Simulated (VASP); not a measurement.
A VASP 6.6.1 single-point calculation on K2Se

INCAR

```
PREC = Accurate
NELECT = 23.9
ENCUT = 520
ISIF = 2
LREAL = .FALSE.
NBANDS = 19
NSW = 0
ISMEAR = -1
GGA = PE
NELM = 120
LCHARG = .FALSE.
BMIX = 2
EDIFF = 1E-7
IBRION = -1
SIGMA = 0.02
LWAVE = .FALSE.
LASPH = .TRUE.
```

KPOINTS

```
KPOINTS created by Atomic Simulation Environment
0
Gamma
6 6 6
0 0 0
```

POSCAR

```
Se K
 1.0000000000000000
     0.0000000000000000    3.8981060132000001    3.8981060132000001
     3.8981060132000001    0.0000000000000000    3.8981060132000001
     3.8981060132000001    3.8981060132000001    0.0000000000000000
 Se  K
   1   2
Cartesian
  0.0000000000000000  0.0000000000000000  0.0000000000000000
  1.9490530066000000  1.9490530066000000  1.9490530066000000
  5.8471590198000012  5.8471590198000012  5.8471590198000012
```

The recommended PBE PAW datasets give the neutral cell 24 valence electrons.

Command

```
mpirun -np 1 vasp_std
```

**Question.** How does this run end, and what does it give?

**Answer.** It converged. Results: pressure -0.6 GPa.

OSZICAR

```
N       E                     dE             d eps       ncg     rms          rms(c)
DAV:   1     0.151482694554E+03    0.15148E+03   -0.10219E+04   608   0.103E+03
DAV:   2     0.202598924319E+01   -0.14946E+03   -0.14552E+03   688   0.293E+02
DAV:   3    -0.943981559864E+01   -0.11466E+02   -0.11428E+02  1050   0.629E+01
DAV:   4    -0.973747066990E+01   -0.29766E+00   -0.29700E+00   874   0.941E+00
DAV:   5    -0.975150322420E+01   -0.14033E-01   -0.14032E-01   925   0.124E+00    0.438E+00
DAV:   6    -0.921876991759E+01    0.53273E+00   -0.49953E-01   745   0.261E+00    0.321E+00
DAV:   7    -0.879202062419E+01    0.42675E+00   -0.23559E+00   770   0.451E+00    0.153E+00
DAV:   8    -0.886313636915E+01   -0.71116E-01   -0.44987E-01   696   0.234E+00    0.882E-01
DAV:   9    -0.883772050688E+01    0.25416E-01   -0.50748E-02   887   0.745E-01    0.765E-01
DAV:  10    -0.883498925925E+01    0.27312E-02   -0.32460E-02   924   0.538E-01    0.196E-01
DAV:  11    -0.883940406388E+01   -0.44148E-02   -0.15365E-02   763   0.393E-01    0.240E-01
DAV:  12    -0.884234579518E+01   -0.29417E-02   -0.46197E-03   650   0.251E-01    0.923E-02
DAV:  13    -0.884242033391E+01   -0.74539E-04   -0.26627E-03   761   0.140E-01    0.465E-02
DAV:  14    -0.884259870952E+01   -0.17838E-03   -0.45802E-04   930   0.956E-02    0.391E-02
DAV:  15    -0.884259344852E+01    0.52610E-05   -0.57070E-05   853   0.329E-02    0.119E-02
DAV:  16    -0.884258891840E+01    0.45301E-05   -0.31547E-05   989   0.194E-02    0.362E-03
DAV:  17    -0.884258850161E+01    0.41679E-06   -0.17643E-06   689   0.641E-03    0.151E-03
DAV:  18    -0.884258864840E+01   -0.14679E-06   -0.60643E-07   558   0.323E-03    0.979E-04
DAV:  19    -0.884258860214E+01    0.46258E-07   -0.10980E-07   597   0.170E-03
   1 F= -.88425886E+01 E0= -.88386625E+01  d E =-.785216E-02
```

The cell is charged and sits in a uniform background.

On sound settings PBE gives a gap of 2.05 eV on its mesh and a pressure of -0.3 GPa for the intended cell.

Run time: the VASP run behind this (3 atoms in its input) needed 62 s on one MPI rank of Intel Xeon Platinum 8488C. The host was shared with other jobs, which can slow a run.
